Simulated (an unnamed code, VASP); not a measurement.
# W (W(100)-(3x1) missing row): VASP beside the unnamed code, part 2 of 2

One calculation is typed for both programs; each brings its own data sets. How far apart do they land? Of the first pair: The structure shown is the start of the unnamed-code relaxation below; VASP solves that cell, so the two are compared at the walk's first step.

VASP 6.6.1 and the unnamed code.

So far: Set-up; the unnamed code: relaxation, PBE.

**3. VASP: single point, PBE, start cell, pair 1**

Level of this step: PBE; plane waves and PAW (W) (VASP).

The same cell, functional, mesh and smearing now go to VASP, with its own data sets.

Lines of VASP's logs that name or quote its potential files are left out.

Input file INCAR:

```
SYSTEM = W
PREC = Accurate
ENCUT = 520
EDIFF = 1E-06
NELM = 120
ISMEAR = -1
SIGMA = 0.1
LREAL = .FALSE.
ALGO = Normal
GGA = PE
NBANDS = 56
LASPH = .TRUE.
LORBIT = 11
LWAVE = .FALSE.
LCHARG = .FALSE.
ISIF = 2
LDIPOL = .TRUE.
IDIPOL = 3
DIPOL = 0.5 0.5 0.49
LVHAR = .TRUE.
GGA_COMPAT = .FALSE.
NELMDL = -8
KPAR = 4
```

Input file POSCAR:

```
W
1.0
    9.4800000000      0.0000000000      0.0000000000
    0.0000000000      3.1600000000      0.0000000000
    0.0000000000      0.0000000000     23.3200000000
W
14
Direct
    0.0000000000      0.0000000000      0.3644939966
    0.3333333333      0.0000000000      0.3644939966
    0.6666666667      0.0000000000      0.3644939966
    0.1666666667      0.5000000000      0.4322469983
    0.5000000000      0.5000000000      0.4322469983
    0.8333333333      0.5000000000      0.4322469983
    0.0000000000      0.0000000000      0.5000000000
    0.3333333333      0.0000000000      0.5000000000
    0.6666666667      0.0000000000      0.5000000000
    0.1666666667      0.5000000000      0.5677530017
    0.5000000000      0.5000000000      0.5677530017
    0.8333333333      0.5000000000      0.5677530017
    0.0000000000      0.0000000000      0.6355060034
    0.3333333333      0.0000000000      0.6355060034
```

Input file KPOINTS:

```
Automatic mesh
0
Gamma
3 9 1
0 0 0
```

Potentials, in the order of the species: W (PBE family, release 64).

The run is started by

```sh
mpirun -np 4 vasp_std
```

Numbers of over 12 decimals in the logs are rounded to 6 here.

Log:

```text
[banner, memory and clock lines left out]
running    4 mpi-ranks, on    1 nodes
 distrk:  each k-point on    1 cores,    4 groups
 distr:  one band on    1 cores,    1 groups

 POSCAR found type information on POSCAR W
 POSCAR found :  1 types and      14 ions
 LDA part: xc-table for (Slater+PW92), standard interpolation
 POSCAR, INCAR and KPOINTS ok, starting setup
 FFT: planning ... GRIDC
 FFT: planning ... GRID_SOFT
 FFT: planning ... GRID
 WAVECAR not read
 entering main loop
       N       E                     dE             d eps       ncg     rms          rms(c)
DAV:   1     0.432263314662E+03    0.43226E+03   -0.29797E+04  1120   0.116E+03
DAV:   2    -0.112111068592E+03   -0.54437E+03   -0.51333E+03  1648   0.241E+02
DAV:   3    -0.175484659550E+03   -0.63374E+02   -0.60759E+02  1344   0.802E+01
DAV:   4    -0.180645511813E+03   -0.51609E+01   -0.50249E+01  1856   0.191E+01
DAV:   5    -0.180855824084E+03   -0.21031E+00   -0.20595E+00  1784   0.394E+00
DAV:   6    -0.180869134269E+03   -0.13310E-01   -0.13020E-01  1920   0.761E-01
DAV:   7    -0.180870335830E+03   -0.12016E-02   -0.11789E-02  1792   0.178E-01
DAV:   8    -0.180870468409E+03   -0.13258E-03   -0.13109E-03  1896   0.434E-02    0.656E+01
DAV:   9    -0.178366423215E+03    0.25040E+01   -0.11904E+02  1784   0.272E+01    0.360E+01
DAV:  10    -0.210424297663E+03   -0.32058E+02   -0.45899E+02  1936   0.698E+01    0.291E+01
DAV:  11    -0.185898757876E+03    0.24526E+02   -0.25827E+02  1992   0.469E+01    0.204E+01
DAV:  12    -0.166664933869E+03    0.19234E+02   -0.10123E+02  2048   0.326E+01    0.809E+00
DAV:  13    -0.166867062871E+03   -0.20213E+00   -0.13020E+01  1824   0.115E+01    0.632E+00
DAV:  14    -0.166679844957E+03    0.18722E+00   -0.15599E+00  1840   0.400E+00    0.447E+00
[...]
DAV:  27    -0.166458193882E+03   -0.93043E-04   -0.31225E-05  1424   0.164E-02    0.205E-02
DAV:  28    -0.166458220712E+03   -0.26829E-04   -0.67712E-06  1168   0.726E-03    0.111E-02
DAV:  29    -0.166458238854E+03   -0.18142E-04   -0.43945E-06  1192   0.536E-03    0.664E-03
DAV:  30    -0.166458251885E+03   -0.13031E-04   -0.22490E-06   976   0.407E-03    0.378E-03
DAV:  31    -0.166458256458E+03   -0.45731E-05   -0.14024E-06   912   0.351E-03    0.463E-03
DAV:  32    -0.166458257574E+03   -0.11160E-05   -0.53669E-07   800   0.327E-03    0.358E-03
DAV:  33    -0.166458259487E+03   -0.19133E-05   -0.46353E-07   848   0.188E-03    0.197E-03
DAV:  34    -0.166458260180E+03   -0.69291E-06   -0.36857E-07   800   0.200E-03
   1 F= -.16645826E+03 E0= -.16621197E+03  d E =-.492580E+00
```

OUTCAR, selected parts (step 3):

```text
ion  position               nearest neighbor table
   1  0.000  0.000  0.364-   4 2.74   6 2.74   4 2.74   6 2.74   7 3.16   3 3.16   2 3.16
   2  0.333  0.000  0.364-   4 2.74   4 2.74   5 2.74   5 2.74   8 3.16   1 3.16   3 3.16
   3  0.667  0.000  0.364-   6 2.74   6 2.74   5 2.74   5 2.74   9 3.16   1 3.16   2 3.16
   4  0.167  0.500  0.432-   8 2.74   8 2.74   2 2.74   2 2.74   7 2.74   7 2.74   1 2.74   1 2.74
                            10 3.16   5 3.16   6 3.16
   5  0.500  0.500  0.432-   8 2.74   9 2.74   8 2.74   9 2.74   2 2.74   3 2.74   2 2.74   3 2.74
                            11 3.16   6 3.16   4 3.16
   6  0.833  0.500  0.432-   9 2.74   9 2.74   3 2.74   3 2.74   7 2.74   7 2.74   1 2.74   1 2.74
                            12 3.16   5 3.16   4 3.16
   7  0.000  0.000  0.500-   4 2.74   6 2.74  10 2.74  12 2.74   4 2.74   6 2.74  10 2.74  12 2.74
                             1 3.16  13 3.16   9 3.16   8 3.16
   8  0.333  0.000  0.500-   4 2.74  10 2.74   4 2.74  10 2.74   5 2.74   5 2.74  11 2.74  11 2.74
                             2 3.16  14 3.16   7 3.16   9 3.16
   9  0.667  0.000  0.500-   6 2.74  12 2.74   6 2.74  12 2.74   5 2.74  11 2.74  11 2.74   5 2.74
                             3 3.16   7 3.16   8 3.16
  10  0.167  0.500  0.568-   8 2.74   8 2.74  14 2.74  14 2.74   7 2.74   7 2.74  13 2.74  13 2.74
                             4 3.16  11 3.16  12 3.16
  11  0.500  0.500  0.568-   8 2.74   9 2.74   8 2.74   9 2.74  14 2.74  14 2.74   5 3.16  10 3.16
                            12 3.16
  12  0.833  0.500  0.568-   9 2.74   9 2.74   7 2.74   7 2.74  13 2.74  13 2.74   6 3.16  11 3.16
                            10 3.16
  13  0.000  0.000  0.636-  10 2.74  12 2.74  10 2.74  12 2.74   7 3.16  14 3.16
  14  0.333  0.000  0.636-  10 2.74  10 2.74  11 2.74  11 2.74   8 3.16  13 3.16

  LATTYP: Found a simple orthorhombic cell.
 ALAT       =     3.1600000000
 B/A-ratio  =     3.0000000000
 C/A-ratio  =     7.3797468354

 Subroutine GETGRP returns: Found  4 space group operations
 (whereof  2 operations were pure point group operations)

The static configuration has the point symmetry C_1h.
 The point group associated with its full space group is C_2v.

 Found     10 irreducible k-points:

   k-points           NKPTS =     10   k-points in BZ     NKDIM =     10   number of bands    NBANDS=     56

   dimension x,y,z NGX =    72 NGY =   24 NGZ =  180
   dimension x,y,z NGXF=   144 NGYF=   48 NGZF=  360

   ENCUT  =  520.0 eV  38.22 Ry    6.18 a.u.  17.63  5.88 43.36*2*pi/ulx,y,z

   NELECT =      84.0000    total number of electrons

 k-points in reciprocal lattice and weights: Automatic mesh
   0.00000000  0.00000000  0.00000000       0.037
   0.33333333  0.00000000  0.00000000       0.074
   0.00000000  0.11111111  0.00000000       0.074
   0.33333333  0.11111111  0.00000000       0.148
   0.00000000  0.22222222  0.00000000       0.074
   0.33333333  0.22222222  0.00000000       0.148
   0.00000000  0.33333333  0.00000000       0.074
   0.33333333  0.33333333  0.00000000       0.148
   0.00000000  0.44444444  0.00000000       0.074
   0.33333333  0.44444444  0.00000000       0.148

 dipolmoment           0.000000      0.000000     -0.016345 electrons x Angstroem

 average (electrostatic) potential at core
       1 -45.9622       2 -45.9622       3 -45.9605       4 -45.8506       5 -45.8459
       6 -45.8459       7 -46.0089       8 -46.0089       9 -45.8648      10 -46.0073
      11 -45.9052      12 -45.9052      13 -46.1357      14 -46.1357

 E-fermi :  -0.3260

 k-point     1 :       0.0000    0.0000    0.0000
  band No.  band energies     occupation
    ...
     40      -0.7099      1.95784
     41      -0.6208      1.90027
     42      -0.6027      1.88170
     43      -0.4899      1.67478
     44      -0.4391      1.51178
     45       0.0048      0.07058
     46       0.0203      0.06072
     47       0.1209      0.02266
     48       0.1299      0.02071
     49       0.1341      0.01988
    ...

 k-point     2 :       0.3333    0.0000    0.0000
  band No.  band energies     occupation
    ...
     40      -0.7029      1.95486
     41      -0.4826      1.65445
     42      -0.4746      1.63088
     43      -0.3056      0.89795
     44      -0.2417      0.60151
     45      -0.1500      0.29348
     46       0.0427      0.04887
     47       0.1601      0.01537
     48       0.2367      0.00717
     49       0.3713      0.00187
    ...

 k-point     3 :       0.0000    0.1111    0.0000
  band No.  band energies     occupation
    ...
     41      -0.6006      1.87937
     42      -0.5383      1.78618
     43      -0.4944      1.68687
     44      -0.3640      1.18771
     45      -0.2167      0.50185
     46      -0.0555      0.12526
     47      -0.0378      0.10608
     48       0.1411      0.01854
     49       0.2927      0.00410
     50       0.3940      0.00149
    ...

  Total      -21.9186375    -24.9366994    -15.9116142      0.0000000      0.0000000      0.0000000
  in kB      -50.2689913    -57.1907230    -36.4922682      0.0000000      0.0000000      0.0000000
  external PRESSURE =     -47.9839941 kB  Pullay stress =       0.0000000 kB

  energy-cutoff  :      520.00
  volume of cell :      698.59
      direct lattice vectors                 reciprocal lattice vectors
     9.480000000  0.000000000  0.000000000     0.105485232  0.000000000  0.000000000
     0.000000000  3.160000000  0.000000000     0.000000000  0.316455696  0.000000000
     0.000000000  0.000000000 23.320000000     0.000000000  0.000000000  0.042881647

 POSITION                                       TOTAL-FORCE (eV/Angst)
 -----------------------------------------------------------------------------------
      0.00000      0.00000      8.50000         0.093599      0.000000      1.655296
      3.16000      0.00000      8.50000        -0.093599      0.000000      1.655296
      6.32000      0.00000      8.50000         0.000000      0.000000      1.569634
      1.58000      1.58000     10.08000         0.000000      0.000000     -1.803184
      4.74000      1.58000     10.08000         0.110424      0.000000     -1.801101
      7.90000      1.58000     10.08000        -0.110424      0.000000     -1.801101
      0.00000      0.00000     11.66000        -0.290985      0.000000      0.394740
      3.16000      0.00000     11.66000         0.290985      0.000000      0.394740
      6.32000      0.00000     11.66000         0.000000      0.000000      0.776975
      1.58000      1.58000     13.24000         0.000000      0.000000      1.959455
      4.74000      1.58000     13.24000        -0.821577      0.000000      0.797326
      7.90000      1.58000     13.24000         0.821577      0.000000      0.797326
      0.00000      0.00000     14.82000         0.303817      0.000000     -2.297702
      3.16000      0.00000     14.82000        -0.303817      0.000000     -2.297702
 -----------------------------------------------------------------------------------
    total drift:                               -0.000000      0.000000     -0.000597

  FREE ENERGIE OF THE ION-ELECTRON SYSTEM (eV)
  ---------------------------------------------------
  free  energy   TOTEN  =      -166.4582601801 eV

  energy  without entropy=     -165.9656799368  energy(sigma->0) =     -166.21197006

 vacuum level on the upper side and lower side of the slab         3.800         3.899

 total charge
# of ion       s       p       d       tot
------------------------------------------
    1        0.632   0.388   3.989   5.009
    2        0.632   0.388   3.989   5.009
    3        0.631   0.387   3.992   5.010
    4        0.685   0.681   4.168   5.535
    5        0.685   0.686   4.161   5.532
    6        0.685   0.686   4.161   5.532
    7        0.676   0.700   4.180   5.555
    8        0.676   0.700   4.180   5.555
    9        0.690   0.685   4.164   5.540
   10        0.689   0.686   4.151   5.527
   11        0.653   0.571   4.041   5.265
   12        0.653   0.571   4.041   5.265
   13        0.657   0.366   3.960   4.983
   14        0.657   0.366   3.960   4.983
--------------------------------------------------
tot          9.300   7.860  57.139  74.300

[... 3 further parts left out ...]
```

The data set W keeps the semicore shell frozen, which is cheaper and a little less accurate.

**4. Comparison**

Known differences besides the potentials themselves: the data sets hold 196 valence electrons in the unnamed code (on its default PAW (the set named soft_2) files) and 84 in VASP; the cutoff is 420 eV in the unnamed code and 520 eV in VASP. Total energies have different zeros and are not compared.

Forces on 8 of the 14 atoms, those with the largest forces and the largest differences (eV/Å; atoms numbered as in POSCAR):

```csv
atom,"unnamed code x, y, z","VASP x, y, z"
W1,"0.094, 0.000, 1.420","0.094, 0.000, 1.655"
W2,"-0.094, 0.000, 1.420","-0.094, 0.000, 1.655"
W4,"0.000, 0.000, -1.770","0.000, 0.000, -1.803"
W5,"0.111, 0.000, -1.773","0.110, 0.000, -1.801"
W6,"-0.111, 0.000, -1.773","-0.110, 0.000, -1.801"
W10,"0.000, 0.000, 1.933","0.000, 0.000, 1.959"
W13,"0.287, 0.000, -2.054","0.304, 0.000, -2.298"
W14,"-0.287, 0.000, -2.054","-0.304, 0.000, -2.298"
```

The forces differ by 90 meV/Å r.m.s., which is 9.8 % of the r.m.s. force of 0.926 eV/Å (both taken over all components). Where the cell holds vacuum, a pressure given here is an average over it and none of the material.

**5. Further runs**

Further runs change the set-up of one program: the unnamed code's method, potentials or start, or VASP's data sets, cutoff or form of LDA. The table gives that difference for each run.

```
                                                run  r.m.s. force difference (meV/Å)
                                           as above                               90
VASP with the data sets W_sv and a cutoff of 400 eV                               13
```

**6. The unnamed code: relaxation, PBE**

This run makes the geometry at which the two programs are then compared.

The structure compared here is the end of the unnamed-code relaxation.

This is the run of step 2 again, met here at its other cell.

**7. VASP: single point, PBE, relaxed atoms in a fixed cell, pair 2**

The same cell, functional, mesh and smearing now go to VASP, with its own data sets.

INCAR is that of step 3.

Input file POSCAR:

```
W
1.0
    9.4800000000      0.0000000000      0.0000000000
    0.0000000000      3.1600000000      0.0000000000
    0.0000000000      0.0000000000     23.3200000000
W
14
Direct
    0.0000000017      0.0000000000      0.3644939966
    0.3333333317      0.0000000000      0.3644939966
    0.6666666667      0.0000000000      0.3644939966
    0.1666666667      0.5000000000      0.4322469983
    0.5000000017      0.5000000000      0.4322469983
    0.8333333317      0.5000000000      0.4322469983
    0.9987587182      0.0000000000      0.4999525299
    0.3345746153      0.0000000000      0.4999525299
    0.6666666667      0.0000000000      0.5021892690
    0.1666666667      0.5000000000      0.5695621038
    0.4973764150      0.5000000000      0.5698577545
    0.8359569185      0.5000000000      0.5698577545
    0.9974677037      0.0000000000      0.6290315129
    0.3358656298      0.0000000000      0.6290315129
```

KPOINTS is that of step 3.

The run is started by

```sh
mpirun -np 4 vasp_std
```

Log:

```text
[... set-up lines as in an earlier step ...]
 entering main loop
       N       E                     dE             d eps       ncg     rms          rms(c)
DAV:   1     0.439026515652E+03    0.43903E+03   -0.29834E+04  1120   0.116E+03
DAV:   2    -0.112402050640E+03   -0.55143E+03   -0.52053E+03  1672   0.242E+02
DAV:   3    -0.175492527846E+03   -0.63090E+02   -0.60669E+02  1312   0.806E+01
DAV:   4    -0.180616346200E+03   -0.51238E+01   -0.49943E+01  1896   0.190E+01
[...]
DAV:  37    -0.167026403358E+03   -0.68429E-05   -0.37472E-07   872   0.144E-03    0.195E-03
DAV:  38    -0.167026404465E+03   -0.11068E-05   -0.80906E-08   800   0.886E-04    0.129E-03
DAV:  39    -0.167026404769E+03   -0.30411E-06   -0.51872E-08   800   0.717E-04
   1 F= -.16702640E+03 E0= -.16679969E+03  d E =-.453436E+00
```

OUTCAR, selected parts (step 7):

```text
  Total      -17.1781741    -20.3096413    -10.4767881      0.0000000      0.0000000      0.0000000
  in kB      -39.3970420    -46.5788615    -24.0278424      0.0000000      0.0000000      0.0000000
  external PRESSURE =     -36.6679153 kB  Pullay stress =       0.0000000 kB

 POSITION                                       TOTAL-FORCE (eV/Angst)
 -----------------------------------------------------------------------------------
      0.00000      0.00000      8.50000         0.030855      0.000000      1.562800
      3.16000      0.00000      8.50000        -0.030855      0.000000      1.562800
      6.32000      0.00000      8.50000        -0.000000      0.000000      1.580286
      1.58000      1.58000     10.08000        -0.000000      0.000000     -1.408121
      4.74000      1.58000     10.08000         0.250044      0.000000     -1.345906
      7.90000      1.58000     10.08000        -0.250044      0.000000     -1.345906
      9.46823      0.00000     11.65889        -0.032735      0.000000      0.001450
      3.17177      0.00000     11.65889         0.032735      0.000000      0.001450
      6.32000      0.00000     11.71105        -0.000000      0.000000      0.000223
      1.58000      1.58000     13.28219        -0.000000      0.000000      0.119526
      4.71513      1.58000     13.28908        -0.215162      0.000000     -0.011740
      7.92487      1.58000     13.28908         0.215162      0.000000     -0.011740
      9.45599      0.00000     14.66901        -0.036684      0.000000     -0.352561
      3.18401      0.00000     14.66901         0.036684      0.000000     -0.352561
 -----------------------------------------------------------------------------------
    total drift:                               -0.000000      0.000000      0.000190

  FREE ENERGIE OF THE ION-ELECTRON SYSTEM (eV)
  ---------------------------------------------------
  free  energy   TOTEN  =      -167.0264047690 eV

  energy  without entropy=     -166.5729685299  energy(sigma->0) =     -166.79968665

[... 2 parts as in an earlier step ...]

[... 1 further part left out ...]
[key lines of the parts left out:]
E-fermi :  -0.3129
```

**8. Differences**

What differs besides the data sets and the points named for the pairs above, as far as they apply: the data sets hold 196 valence electrons in the unnamed code (on its default PAW (the set named soft_2) files) and 84 in VASP. Total energies have different zeros and are not compared.

Both answers:

```csv
quantity,unnamed code,VASP,difference
"work function, lower of the two faces (eV)",4.07,4.08,-0.02
"work function, higher of the two faces (eV)",4.21,4.23,-0.02
```

Forces on 8 of the 14 atoms, those with the largest forces and the largest differences (eV/Å; atoms numbered as in POSCAR):

```
atom        unnamed x, y, z           VASP x, y, z
  W1    0.032, 0.000, 1.327    0.031, 0.000, 1.563
  W2   -0.032, 0.000, 1.327   -0.031, 0.000, 1.563
  W3    0.000, 0.000, 1.349    0.000, 0.000, 1.580
  W4   0.000, 0.000, -1.372   0.000, 0.000, -1.408
  W5   0.265, 0.000, -1.317   0.250, 0.000, -1.346
  W6  -0.265, 0.000, -1.317  -0.250, 0.000, -1.346
 W13   0.002, 0.000, -0.002  -0.037, 0.000, -0.353
 W14  -0.002, 0.000, -0.002   0.037, 0.000, -0.353
```

The forces differ by 112 meV/Å r.m.s., which is 19.8 % of the r.m.s. force of 0.566 eV/Å (both taken over all components). Where the cell holds vacuum, a pressure given here is an average over it and none of the material.

**9. What came out**

```
r.m.s. force difference (single point, PBE, start cell, pair 1)                    : 9.8 % of the r.m.s. force
r.m.s. force difference (single point, PBE, relaxed atoms in a fixed cell, pair 2) : 20 % of the r.m.s. force
```

What this shows: The r.m.s. force difference is 20 % of the r.m.s. force (single point, PBE, relaxed atoms in a fixed cell, pair 2), beyond the 3 % picked in this series as the mark of a large difference. The data sets hold unlike numbers of valence electrons (196 in the unnamed code and 84 in VASP), so part of the differences may come from the potentials. Single point, PBE, start cell, pair 1, VASP with the data sets W_sv and a cutoff of 400 eV: r.m.s. force difference goes from 90 to 13 meV/Å. What causes the difference of the single point, PBE, relaxed atoms in a fixed cell, pair 2 pair stays open here. Such differences can come from data sets, numerical settings and the points named under the comparisons, not from the functional's error against experiment.

[Lines on the potential files, build, host, timing and source positions are cut from VASP's logs without a mark.]

[Logs are printed without paths, hosts, clocks, repeated set-up lines and the standing remarks that a program may print on its own settings, such as how far it seeks lower states.]

[Hosts, paths, dates, database ids (printed as entryN), source tags and the programs' standing remarks are cut or masked in the printed files.]

[VASP runs that did not converge can be left out without a line of their own.]
